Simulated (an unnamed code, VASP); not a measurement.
# Cross-check of Si126BC21 (amorphous Si0.85C0.15) between VASP and the unnamed code

Aim: how closely do two programs agree when they are given the same cell, functional and k mesh? Of the first pair: The structure shown is the start of the unnamed-code relaxation below; VASP solves that cell, so the two are compared at the walk's first step.

Method: plane waves, with VASP 6.6.1 beside it; PBE, in the unnamed code.

## Step 1: Starting point

The cell holds 148 atoms: 126 Si, 21 C and 1 B. Its edges and angles: a = 13.515 Å, b = 13.515 Å, c = 13.515 Å, α = 90.0°, β = 90.0°, γ = 90.0°. It derives from Si63C11 (amorphous Si0.85C0.15). As first built, before any earlier steps moved the atoms or strained the cell (in the runner's words): 148 atoms (126 Si, 22 C) placed at random at 2.56 g/cm^3, melted at 4500 K for 10 ps at fixed volume with the Erhart-Albe potential (Erhart and Albe, Phys. Rev. B 71, 035211 (2005)). Quenched from 4500 K to 100 K at 50 K/ps and fixed volume, held 5 ps. Nearest the centre at fractional (0.694, 0.697, 0.629): B148 at 0.00 Å, C145 at 1.41 Å, Si91 at 1.81 Å, Si119 at 1.94 Å, C133 at 2.45 Å, Si48 at 2.92 Å, Si59 at 2.97 Å, Si110 at 3.26 Å.

## Step 2: unnamed code: relaxation, PBE

The unnamed code runs on its PAW soft_1 files.

The two programs are compared at the cell with which this relaxation starts, whose forces are those of its first step.

The input, input.yaml:

```yaml
crystal:
  lattice:
    - [13.5152, 0.0, 0.0]
    - [0.0, 13.5152, 0.0]
    - [0.0, 0.0, 13.5152]
  atoms:
    - { symbol: Si, position: [0.55569, 0.17416, 0.97458] }
    - { symbol: Si, position: [0.17757, 0.98795, 0.31032] }
    - { symbol: Si, position: [0.95899, 0.85657, 0.63894] }
    - { symbol: Si, position: [0.76338, 0.58363, 0.9175] }
[... 2 atom lines left out ...]
    - { symbol: Si, position: [0.85839, 0.88959, 0.48989] }
[... 6 atom lines left out ...]
    - { symbol: Si, position: [0.64496, 0.77389, 0.94797] }
[... 4 atom lines left out ...]
    - { symbol: Si, position: [0.88111, 0.61293, 0.78613] }
[... 1 atom line left out ...]
    - { symbol: Si, position: [0.56177, 0.8485, 0.4343] }
[... 3 atom lines left out ...]
    - { symbol: Si, position: [0.77881, 0.67849, 0.39785] }
    - { symbol: Si, position: [0.49098, 0.48601, 0.59927] }
[... 3 atom lines left out ...]
    - { symbol: Si, position: [0.69857, 0.88841, 0.33419] }
[... 4 atom lines left out ...]
    - { symbol: Si, position: [0.94026, 0.4631, 0.72563] }
    - { symbol: Si, position: [0.79434, 0.40579, 0.37155] }
    - { symbol: Si, position: [0.41763, 0.42582, 0.74534] }
[... 5 atom lines left out ...]
    - { symbol: Si, position: [0.7363, 0.96469, 0.59656] }
    - { symbol: Si, position: [0.02641, 0.68943, 0.84469] }
[... 3 atom lines left out ...]
    - { symbol: Si, position: [0.56903, 0.87159, 0.60667] }
[... 1 atom line left out ...]
    - { symbol: Si, position: [0.88787, 0.55668, 0.33792] }
[... 2 atom lines left out ...]
    - { symbol: Si, position: [0.53459, 0.63613, 0.9988] }
[... 5 atom lines left out ...]
    - { symbol: Si, position: [0.60687, 0.59924, 0.80578] }
[... 9 atom lines left out ...]
    - { symbol: Si, position: [0.60339, 0.43586, 0.75467] }
[... 10 atom lines left out ...]
    - { symbol: Si, position: [0.60966, 0.37092, 0.54992] }
    - { symbol: Si, position: [0.53929, 0.67134, 0.42341] }
    - { symbol: Si, position: [0.51763, 0.87045, 0.88066] }
[... 8 atom lines left out ...]
    - { symbol: Si, position: [0.76391, 0.61047, 0.55506] }
[... 6 atom lines left out ...]
    - { symbol: Si, position: [0.74703, 0.32884, 0.73594] }
[... 1 atom line left out ...]
    - { symbol: Si, position: [0.85859, 0.97744, 0.72935] }
[... 2 atom lines left out ...]
    - { symbol: Si, position: [0.43835, 0.74874, 0.78943] }
[... 3 atom lines left out ...]
    - { symbol: Si, position: [0.09475, 0.75061, 0.69596] }
[... 1 atom line left out ...]
    - { symbol: Si, position: [0.77537, 0.4327, 0.54904] }
    - { symbol: Si, position: [0.46166, 0.65495, 0.58047] }
[... 3 atom lines left out ...]
    - { symbol: Si, position: [0.49177, 0.00142, 0.77414] }
[... 1 atom line left out ...]
    - { symbol: Si, position: [0.78824, 0.81095, 0.85192] }
[... 2 atom lines left out ...]
    - { symbol: Si, position: [0.81643, 0.74031, 0.69142] }
[... 6 atom lines left out ...]
    - { symbol: Si, position: [0.39827, 0.81314, 0.35822] }
[... 2 atom lines left out ...]
    - { symbol: B, position: [0.69432, 0.69726, 0.62917] }
    - { symbol: C, position: [0.37447, 0.6011, 0.85133] }
[... 2 atom lines left out ...]
    - { symbol: C, position: [0.62398, 0.47828, 0.23937] }
[... 1 atom line left out ...]
    - { symbol: C, position: [0.67494, 0.3868, 0.29122] }
    - { symbol: C, position: [0.72943, 0.10654, 0.56269] }
    - { symbol: C, position: [0.8128, 0.81511, 0.37829] }
[... 1 atom line left out ...]
    - { symbol: C, position: [0.41523, 0.05169, 0.28793] }
[... 1 atom line left out ...]
    - { symbol: C, position: [0.22677, 0.94053, 0.18566] }
    - { symbol: C, position: [0.48068, 0.63031, 0.86482] }
[... 1 atom line left out ...]
    - { symbol: C, position: [0.17986, 0.85625, 0.12081] }
    - { symbol: C, position: [0.85451, 0.37528, 0.65633] }
[... 2 atom lines left out ...]
    - { symbol: C, position: [0.98358, 0.27751, 0.14804] }
kpoints:
  mp_grid: { grid: [1, 1, 1] }
hamiltonian:
  xc: pbe
  pseudopotentials: { kind: paw, paw: { folder: soft_1 } }
scf:
  occupations: { method: gaussian, width: 0.025 }
output:
  forces: true
  eigenvalues: true
relax:
  f_tol: 0.05
  max_steps: 90
```

Started as:

```
$ dft run input.yaml --threads 4 --pin off --max-ram 15872MiB --backend cpu --events-out ev --progress --plain --runs-dir out
```

Numbers of over 12 decimals in the logs are rounded to 6 here.

Output:

```text
Engine: dft, aarch64-unknown-linux-gnu
Pseudopotentials: kind: paw
Pseudopotential: Si, paw, valence charge 4, recommended cutoff 420 eV (normal), soft_1/Si.paw
Pseudopotential: C, paw, valence charge 4, recommended cutoff 420 eV (normal), soft_1/C.paw
Pseudopotential: B, paw, valence charge 3, recommended cutoff 420 eV (normal), soft_1/B.paw
Functional definition: PBE
  parameter kappa = 0.804
  parameter beta = 0.066725
  exchange = pbe_x(kappa = kappa, mu = beta*pi^2/3)
  correlation = pbe_c(beta = beta)
Crystal: 148 atoms, lattice volume = 2468.695 Å³
Basis set: ecut = 420 eV, 48489 PW (Γ), exchange–correlation on 192×192×192 points (8 copies of the dense FFT grid, shifted against one another)
Bands: 444, of which v1, the nominal top of the filled ones, is band 296 counted from 1 (295 counted from 0)
Symmetry: 1 space group operations
Space group: P1 (ITA 1), of the structure as read, at distance tolerance 1.4e-4 Å
k-points: 1
Non-local potential: Si, projectors of the file, l = 0: 2, l = 1: 2, l = 2: 1
Non-local potential: C, projectors of the file, l = 0: 2, l = 1: 2, l = 2: 1
Non-local potential: B, projectors of the file, l = 0: 2, l = 1: 2, l = 2: 1
PAW form: soft (Blöchl's): semilocal exchange-correlation on the pseudo side does not see the compensation charge
PAW one-centre angular grid: Si, 110 points (default); XC on 64 Gauss nodes
PAW one-centre angular grid: C, 110 points (default); XC on 64 Gauss nodes
PAW one-centre angular grid: B, 110 points (default); XC on 64 Gauss nodes
Initial density: superposition of atomic densities (chi_scale 0.1, normalization cell, long waves kept (reshape's long-wave potential 0.85 eV rms))
Initial wavefunctions: pseudopotential atomic-orbital guess
Functional: x = pbe(κ = 0.804, μ = 0.219515), c = pbe(β = 0.066725)
SCF iter   1: F=—  HF=-85524.625604 eV  |F-HF|=—  |Δ(HF+E_count)|=         —  Δρ=5.86e-2  dr2=2.39e2  ethr=3.10e-3  ⟨swp⟩=6.0  Hψ=2140  notcnv=0  defer=107
preconditioner: auto → Resta (q_TF=auto, 2.150 Å⁻¹)  ε∞=5.6  [insulator: Δε(μ)=0.055 eV  Ē_g=8.512 eV  σ=0.025 eV  W_gap=0.60  n_scr=436 (ndim 8)  ℏωp=18.2 eV  f_vac=0.000  D(μ)=64.56/eV (n_scr^D=436)  ε∞_Penn≈5.6]
SCF iter   2: F=—  HF=-85494.246074 eV  |F-HF|=—  |Δ(HF+E_count)|=    3.04e1  Δρ=3.04e-2  dr2=4.35e1  ethr=3.10e-3  ⟨swp⟩=3.0  Hψ=822  notcnv=0  defer=140
SCF iter   3: F=—  HF=-85486.260296 eV  |F-HF|=—  |Δ(HF+E_count)|=    7.99e0  Δρ=6.29e-3  dr2=2.20e0  ethr=3.10e-3  ⟨swp⟩=5.0  Hψ=617  notcnv=0  defer=140
SCF iter   4: F=—  HF=-85486.076985 eV  |F-HF|=—  |Δ(HF+E_count)|=   1.83e-1  Δρ=1.63e-3  dr2=1.37e-1  ethr=3.72e-4  ⟨swp⟩=5.0  Hψ=817  notcnv=0  defer=141
SCF iter   5: F=—  HF=-85486.102263 eV  |F-HF|=—  |Δ(HF+E_count)|=   2.53e-2  Δρ=5.24e-4  dr2=2.17e-2  ethr=2.32e-5  ⟨swp⟩=3.0  Hψ=697  notcnv=0  defer=141
SCF iter   6: F=—  HF=-85486.107747 eV  |F-HF|=—  |Δ(HF+E_count)|=   5.48e-3  Δρ=1.77e-4  dr2=2.72e-3  ethr=3.67e-6  ⟨swp⟩=3.0  Hψ=740  notcnv=0  defer=141
SCF iter   7: F=—  HF=-85486.108819 eV  |F-HF|=—  |Δ(HF+E_count)|=   1.07e-3  Δρ=5.36e-5  dr2=2.59e-4  ethr=4.60e-7  ⟨swp⟩=2.0  Hψ=456  notcnv=0  defer=141
SCF iter   8: F=—  HF=-85486.108942 eV  |F-HF|=—  |Δ(HF+E_count)|=   1.22e-4  Δρ=1.82e-5  dr2=3.16e-5  ethr=4.38e-8  ⟨swp⟩=2.0  Hψ=597  notcnv=0  defer=141
SCF iter   9: F=-85486.108953 eV  HF=-85486.108953 eV  |F-HF|=4.08e-7  |Δ(HF+E_count)|=   1.08e-5  Δρ=5.70e-6  dr2=2.50e-6  ethr=5.34e-9  ⟨swp⟩=16.0  Hψ=3243  notcnv=0
SCF 1 converged in 9 iterations: F = -85486.108953 eV  dr2 = 2.50e-6
  greatest PAW one-centre occupation: 0.688 electrons in one spin orbital (limit 2), on the Si atom at site 16 (counted from 0), in its partial waves of l = 0
relax step   1: F+E_penalty+E_count = -85486.10895299 eV  Δ(F+E_penalty+E_count) = +0.000e0 eV  max|allowed force component| = 2.234e0 eV/Å  Δτ_max = 0.0000 Å  (9 SCF iters, dr2 threshold 6.25e-5 eV, accepted)
Initial density: handed on by an earlier stage of this run
Initial wavefunctions: those handed on with the density
iter 1 solved again at ethr=5.75e-5 eV; its pass at ethr=3.10e-3 eV (dr2=3.40e-1 eV) is discarded
SCF iter   1: F=—  HF=-85486.424666 eV  |F-HF|=—  |Δ(HF+E_count)|=         —  Δρ=2.38e-3  dr2=3.07e-1  ethr=5.75e-5  ⟨swp⟩=2.0  Hψ=1056  notcnv=0  defer=137
preconditioner: auto → Resta (q_TF=auto, 2.150 Å⁻¹)  ε∞=5.7  [insulator: Δε(μ)=0.140 eV  Ē_g=8.403 eV  σ=0.025 eV  W_gap=0.50  n_scr=436 (ndim 8)  ℏωp=18.2 eV  f_vac=0.000  D(μ)=45.14/eV (n_scr^D=250)  ε∞_Penn≈5.7]
SCF iter   2: F=—  HF=-85486.381069 eV  |F-HF|=—  |Δ(HF+E_count)|=   4.36e-2  Δρ=1.13e-3  dr2=4.27e-2  ethr=5.19e-5  ⟨swp⟩=3.0  Hψ=337  notcnv=0  defer=137
SCF iter   3: F=—  HF=-85486.373074 eV  |F-HF|=—  |Δ(HF+E_count)|=   8.00e-3  Δρ=2.35e-4  dr2=1.15e-3  ethr=7.22e-6  ⟨swp⟩=2.0  Hψ=748  notcnv=0  defer=137
[...]
- { symbol: Si, position: [0.757560, 0.615180, 0.101586] }
    - { symbol: Si, position: [0.735822, 0.971882, 0.596113] }
    - { symbol: Si, position: [0.00396841, 0.692381, 0.859698] }
    - { symbol: Si, position: [0.362688, 0.379843, 0.968395] }
    - { symbol: Si, position: [0.344541, 0.913296, 0.634088] }
    - { symbol: Si, position: [0.077904, 0.970228, 0.550706] }
    - { symbol: Si, position: [0.578931, 0.875746, 0.607737] }
    - { symbol: Si, position: [0.632820, 0.320441, 0.044620] }
    - { symbol: Si, position: [0.878217, 0.555817, 0.325504] }
    - { symbol: Si, position: [0.841601, 0.429604, 0.973052] }
    - { symbol: Si, position: [0.297891, 0.103882, 0.348221] }
    - { symbol: Si, position: [0.531014, 0.637880, 1.001293] }
    - { symbol: Si, position: [0.271860, 0.653784, 0.936920] }
    - { symbol: Si, position: [0.331237, 0.708624, 0.216129] }
    - { symbol: Si, position: [0.911994, 0.541350, 0.158032] }
    - { symbol: Si, position: [0.080362, 0.136325, 0.854034] }
    - { symbol: Si, position: [0.535668, 0.243168, 0.638819] }
    - { symbol: Si, position: [0.614960, 0.598907, 0.815061] }
    - { symbol: Si, position: [0.214868, 0.902612, 0.851679] }
    - { symbol: Si, position: [0.412075, 0.887117, 0.00904327] }
    - { symbol: Si, position: [0.878656, 0.371498, 0.133876] }
    - { symbol: Si, position: [0.359657, 0.933518, 0.233127] }
    - { symbol: Si, position: [0.690413, 0.176281, 0.676468] }
    - { symbol: Si, position: [0.295534, 0.663468, 0.566535] }
[...]
- { symbol: Si, position: [0.860855, 0.765106, 0.728259] }
    - { symbol: Si, position: [0.201802, 0.524211, 0.758705] }
    - { symbol: Si, position: [0.471413, 0.229782, 0.805989] }
    - { symbol: Si, position: [0.626667, 0.790405, 0.205745] }
    - { symbol: Si, position: [0.932128, 0.257206, 0.624722] }
    - { symbol: Si, position: [0.524677, 0.095894, 0.216498] }
    - { symbol: Si, position: [0.443116, 0.985932, 0.408302] }
    - { symbol: Si, position: [0.395664, 0.814666, 0.361593] }
    - { symbol: C, position: [0.719358, 0.00931024, 0.065266] }
    - { symbol: C, position: [0.655428, 0.654474, 0.196278] }
    - { symbol: B, position: [0.757498, 0.672004, 0.679236] }
    - { symbol: C, position: [0.376798, 0.606070, 0.845782] }
    - { symbol: C, position: [0.649593, 0.618313, 0.373710] }
    - { symbol: C, position: [0.340064, 0.536895, 0.779373] }
    - { symbol: C, position: [0.615604, 0.478461, 0.239641] }
    - { symbol: C, position: [0.563680, 0.745123, 0.676858] }
    - { symbol: C, position: [0.670205, 0.387299, 0.288491] }
    - { symbol: C, position: [0.725172, 0.110417, 0.557328] }
    - { symbol: C, position: [0.804740, 0.813085, 0.384015] }
    - { symbol: C, position: [0.806724, 0.953763, 0.853227] }
    - { symbol: C, position: [0.413247, 0.050672, 0.286917] }
    - { symbol: C, position: [0.640418, 0.583579, 0.271553] }
    - { symbol: C, position: [0.222526, 0.941359, 0.183373] }
    - { symbol: C, position: [0.483489, 0.635038, 0.864544] }
    - { symbol: C, position: [0.477233, 0.968556, 0.642803] }
    - { symbol: C, position: [0.170950, 0.859011, 0.119449] }
    - { symbol: C, position: [0.857737, 0.374334, 0.657229] }
    - { symbol: C, position: [0.650032, 0.685815, 0.712274] }
    - { symbol: C, position: [0.760497, 0.165169, 0.250487] }
    - { symbol: C, position: [0.984384, 0.278032, 0.146327] }
```

Elapsed: 28 min, on 4 threads of Arm Neoverse V1, shared host; peak memory 3.2 GiB.

## Step 3: VASP: single point, PBE, start cell, pair 1

The same cell, functional, mesh and smearing now go to VASP, with its own data sets.

Lines of VASP's logs that name or quote its potential files are left out.

The input, INCAR:

```
SYSTEM = Si126BC21
PREC = Accurate
ENCUT = 520
EDIFF = 1E-06
NELM = 120
ISMEAR = 0
SIGMA = 0.025
LREAL = Auto
ALGO = Normal
GGA = PE
NBANDS = 399
LORBIT = 11
LWAVE = .FALSE.
LCHARG = .FALSE.
ISIF = 2
LASPH = .TRUE.
GGA_COMPAT = .FALSE.
```

The input, POSCAR:

```
Si126BC21
1.0
   13.5152000000      0.0000000000      0.0000000000
    0.0000000000     13.5152000000      0.0000000000
    0.0000000000      0.0000000000     13.5152000000
Si C B
126 21 1
Direct
    0.5556928495      0.1741594649      0.9745767728
    0.1775704392      0.9879469042      0.3103172724
    0.9589869184      0.8565689002      0.6389398603
    0.7633775305      0.5836317628      0.9175002960
[... 2 atom lines left out ...]
    0.8583890730      0.8895909790      0.4898928614
[... 6 atom lines left out ...]
    0.6449627087      0.7738916183      0.9479696934
[... 4 atom lines left out ...]
    0.8811116373      0.6129321061      0.7861296910
[... 1 atom line left out ...]
    0.5617674914      0.8484965076      0.4343035989
[... 3 atom lines left out ...]
    0.7788120043      0.6784879247      0.3978483485
    0.4909805256      0.4860083462      0.5992734107
[... 3 atom lines left out ...]
    0.6985690186      0.8884071268      0.3341866935
[... 4 atom lines left out ...]
    0.9402598556      0.4631008050      0.7256274417
    0.7943426660      0.4057875577      0.3715520303
    0.4176334793      0.4258168581      0.7453385817
[... 5 atom lines left out ...]
    0.7362969101      0.9646916065      0.5965579496
    0.0264073044      0.6894311590      0.8446933823
[... 3 atom lines left out ...]
    0.5690333846      0.8715890257      0.6066724873
[... 1 atom line left out ...]
    0.8878669942      0.5566769267      0.3379232272
[... 2 atom lines left out ...]
    0.5345906831      0.6361282112      0.9988013496
[... 5 atom lines left out ...]
    0.6068722623      0.5992364153      0.8057816385
[... 9 atom lines left out ...]
    0.6033872973      0.4358574050      0.7546688173
[... 10 atom lines left out ...]
    0.6096617142      0.3709231088      0.5499215698
    0.5392890967      0.6713404167      0.4234121582
    0.5176319995      0.8704495679      0.8806602936
[... 8 atom lines left out ...]
    0.7639102640      0.6104682136      0.5550565289
[... 6 atom lines left out ...]
    0.7470329703      0.3288371611      0.7359417545
[... 1 atom line left out ...]
    0.8585888481      0.9774402155      0.7293491772
[... 2 atom lines left out ...]
    0.4383508938      0.7487421570      0.7894296792
[... 3 atom lines left out ...]
    0.0947525749      0.7506067243      0.6959571445
[... 1 atom line left out ...]
    0.7753714336      0.4326979993      0.5490410797
    0.4616579851      0.6549514621      0.5804723570
[... 3 atom lines left out ...]
    0.4917722268      0.0014206227      0.7741431869
[... 1 atom line left out ...]
    0.7882384278      0.8109535930      0.8519222801
[... 2 atom lines left out ...]
    0.8164289097      0.7403072097      0.6914215106
[... 6 atom lines left out ...]
    0.3982700959      0.8131437197      0.3582188943
[... 2 atom lines left out ...]
    0.3744672665      0.6011009826      0.8513303540
    0.6560021309      0.6220699657      0.3714188469
[... 2 atom lines left out ...]
    0.5255490115      0.7460932876      0.6751583402
[... 1 atom line left out ...]
    0.7294305671      0.1065393039      0.5626923760
    0.8128033621      0.8151118740      0.3782925891
    0.7939727122      0.9446179117      0.8443530247
[... 1 atom line left out ...]
    0.6501272641      0.5827586717      0.2703696579
[... 1 atom line left out ...]
    0.4806810110      0.6303125370      0.8648188706
    0.4706774595      0.9689682728      0.6394503966
[... 1 atom line left out ...]
    0.8545119569      0.3752811649      0.6563276903
    0.6145303066      0.6857908133      0.6948620812
[... 2 atom lines left out ...]
    0.6943219486      0.6972593820      0.6291730792
```

The input, KPOINTS:

```
Automatic mesh
0
Gamma
1 1 1
0 0 0
```

PAW data sets: Si, C and B (PBE family, release 64).

Started as:

```
$ export OMP_NUM_THREADS=3
$ mpirun -np 1 vasp_gam
```

Output:

```text
[banner, memory and clock lines left out]
running    1 mpi-ranks, on    1 nodes
[...]
Offloading initialized ...    1 GPUs detected
[...]
LDA part: xc-table for (Slater+PW92), standard interpolation
 POSCAR, INCAR and KPOINTS ok, starting setup
[...]
entering main loop
       N       E                     dE             d eps       ncg     rms          rms(c)
DAV:   1     0.311571253380E+04    0.31157E+04   -0.27128E+05   798   0.134E+03
DAV:   2    -0.439818732507E+03   -0.35555E+04   -0.33314E+04   997   0.235E+02
DAV:   3    -0.858778531719E+03   -0.41896E+03   -0.40423E+03  1004   0.722E+01
DAV:   4    -0.876211822036E+03   -0.17433E+02   -0.17223E+02   972   0.165E+01
[...]
DAV:  18    -0.832136096171E+03   -0.41858E-06   -0.12687E-05   972   0.552E-03    0.743E-03
DAV:  19    -0.832136097293E+03   -0.11221E-05   -0.93376E-06  1012   0.397E-03    0.373E-03
DAV:  20    -0.832136097287E+03    0.61257E-08   -0.11536E-06   484   0.169E-03
   1 F= -.83213610E+03 E0= -.83212904E+03  d E =-.141047E-01
```

From OUTCAR (step 3):

```text
  Total        7.7548405     43.6075387     42.3900346    -21.3521998     -8.2670751    -13.4206601
  in kB        5.0328736     28.3011919     27.5110346    -13.8575283     -5.3653127     -8.7099774
  external PRESSURE =      20.2817000 kB  Pullay stress =       0.0000000 kB

 POSITION                                       TOTAL-FORCE (eV/Angst)
 -----------------------------------------------------------------------------------
      7.51030      2.35380     13.17160         0.038671      0.000299     -0.003823
      2.39990     13.35230      4.19400         0.016715     -0.003898      0.009063
[...]
1.23290      4.34050      7.57010        -0.000961     -0.003062      0.010526
      9.75910     11.70560      1.02880         0.004282     -0.024046      0.025921
     11.01760      1.03230      2.02260         0.012455     -0.008255      0.021557
      0.68270     12.15410      0.93850        -0.024338      0.031951     -0.027925
      4.27340      1.89040      6.96590        -0.024499      0.003595     -0.001139
      6.39200     11.10350      2.21040        -0.045975     -0.008012      0.012713
      7.79450      0.37690      0.95970         0.003049      0.028471     -0.028838
      8.23970      5.01310      7.43230         0.086197     -0.010619      0.006743
      7.28860      9.07330      5.72250         0.091080     -0.088035      0.059553
      6.99590     11.76430     11.90230        -0.021265      0.018403     -0.032894
     11.39900      3.16380      4.76740         0.017751      0.017244      0.001886
[...]
-----------------------------------------------------------------------------------
    total drift:                                0.018372      0.022618     -0.011156

  FREE ENERGIE OF THE ION-ELECTRON SYSTEM (eV)
  ---------------------------------------------------
  free  energy   TOTEN  =      -832.1360972867 eV

  energy  without entropy=     -832.1219925471  energy(sigma->0) =     -832.12904492

[... 3 further parts left out ...]
[key lines of the parts left out:]
E-fermi :   7.0391
```

This run has no spin polarisation. Its electron count is odd, so without a moment it is a metal by construction.

(Continued in part 2 of 2.)

[Lines on the potential files, build, host, timing and source positions are cut from VASP's logs without a mark.]

[Logs are printed without paths, hosts, clocks, repeated set-up lines and the standing remarks that a program may print on its own settings, such as how far it seeks lower states.]

[Hosts, paths, dates, database ids (printed as entryN), source tags and the programs' standing remarks are cut or masked in the printed files.]

[VASP runs that did not converge can be left out without a line of their own.]
